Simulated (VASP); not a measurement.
OSZICAR of a VASP run on EuO (rock salt):

**OSZICAR**
```
       N       E                     dE             d eps       ncg     rms          rms(c)
DAV:   1     0.911168686784E+02    0.91117E+02   -0.63428E+03   670   0.121E+03
DAV:   2    -0.608591638184E+01   -0.97203E+02   -0.91008E+02   974   0.326E+02
DAV:   3    -0.142737958798E+02   -0.81879E+01   -0.73367E+01   987   0.925E+01
DAV:   4    -0.144159762351E+02   -0.14218E+00   -0.14190E+00  1022   0.979E+00
DAV:   5    -0.144169427330E+02   -0.96650E-03   -0.96560E-03   933   0.669E-01    0.157E+01
DAV:   6    -0.125666272280E+02    0.18503E+01   -0.13016E+01  1006   0.295E+01    0.158E+01
DAV:   7    -0.124840001909E+02    0.82627E-01   -0.53811E-01   982   0.703E+00    0.945E+00
DAV:   8    -0.125066742292E+02   -0.22674E-01   -0.83489E-02   987   0.391E+00    0.664E-01
DAV:   9    -0.125065201435E+02    0.15409E-03   -0.44946E-03   810   0.621E-01    0.111E-01
DAV:  10    -0.125073292186E+02   -0.80908E-03   -0.11034E-03   710   0.356E-01    0.855E-02
DAV:  11    -0.125073529034E+02   -0.23685E-04   -0.71417E-05  1000   0.105E-01    0.237E-02
DAV:  12    -0.125073616985E+02   -0.87951E-05   -0.32099E-05   701   0.531E-02    0.206E-03
DAV:  13    -0.125073620010E+02   -0.30258E-06   -0.15540E-06   742   0.137E-02
   1 F= -.12507362E+02 E0= -.12507362E+02  d E =-.125074E+02
```

Problem. Which electronic solver shows in the log?

Solution. It is blocked Davidson (ALGO = Normal, or the opening steps of other solvers). The INCAR had ALGO = Normal.

Problem. Can the final energy be trusted as converged?

Solution. Self-consistency was reached. It stopped with EDIFF = 1E-6, NELM = 100, NSW = 60 and EDIFFG = -0.01 after 1 ionic step (revPBE GGA, plane waves, VASP's PBE PAW potentials (set 64)). The 4f electrons are frozen in the core of the lanthanide potential, so 4f levels, which can set the real gap, and their magnetism are missing.

The compound is EuO in the rock salt structure. It was relaxed first, which changed the volume by -7 %. The start is the result of an earlier pass.
